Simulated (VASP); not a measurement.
Level of theory: RPBE GGA, VASP's PBE PAW potentials (set 64) (plane waves; VASP 6.6.1).

The input files of a VASP run:

### POSCAR
```
PbI2
1.0
  2.3954746877  -4.1490840491   0.0000000000
  2.3954746877   4.1490840491   0.0000000000
  0.0000000000   0.0000000000   8.7146933951
Pb I
1 2
Direct
  0.0000000000   0.0000000000   0.0000000000
  0.3333330000   0.6666670000   0.2127638955
  0.6666670000   0.3333330000   0.7872361045
```

**INCAR**
```
SYSTEM = PbI2
PREC = Accurate
ENCUT = 520
EDIFF = 1E-6
NELM = 100
ALGO = Normal
LREAL = .FALSE.
LASPH = .TRUE.
ISMEAR = 0
SIGMA = 0.05
GGA = RP
LMAXMIX = 4
LWAVE = .FALSE.
LCHARG = .FALSE.
IBRION = 2
ISIF = 3
NSW = 60
EDIFFG = -0.02
```

KPOINTS:
```
K-points
0
gamma
  5 5 3
0 0 0
```

POTCAR, in this order: Pb_d I (PBE.64 set). Program: vasp_std.

Without a dispersion term in the relaxation, distances and binding between the weakly bound layers, chains or molecules are unreliable, and so is what depends on them.

What does the run give for the energy per atom (σ→0)?

The energy per atom (σ→0) is -2.648 eV/atom.

**OSZICAR**
```
...
DAV:   8    -0.794316229764E+01   -0.76199E-02   -0.38516E-02   438   0.183E+00    0.273E-01
DAV:   9    -0.794324195525E+01   -0.79658E-04   -0.68960E-03   508   0.646E-01    0.116E-01
DAV:  10    -0.794356089477E+01   -0.31894E-03   -0.12104E-03   438   0.262E-01    0.471E-02
DAV:  11    -0.794361937100E+01   -0.58476E-04   -0.22013E-04   474   0.876E-02    0.159E-02
DAV:  12    -0.794362459095E+01   -0.52200E-05   -0.31679E-05   542   0.314E-02    0.762E-03
DAV:  13    -0.794362602762E+01   -0.14367E-05   -0.74373E-06   448   0.159E-02    0.917E-03
DAV:  14    -0.794362614906E+01   -0.12144E-06   -0.10399E-06   382   0.606E-03
   1 F= -.79436261E+01 E0= -.79436261E+01  d E =-.794363E+01
```

The compound is PbI2 in the 1T layered structure. It was relaxed first, which changed the volume by +38 %. The start is the result of an earlier pass.
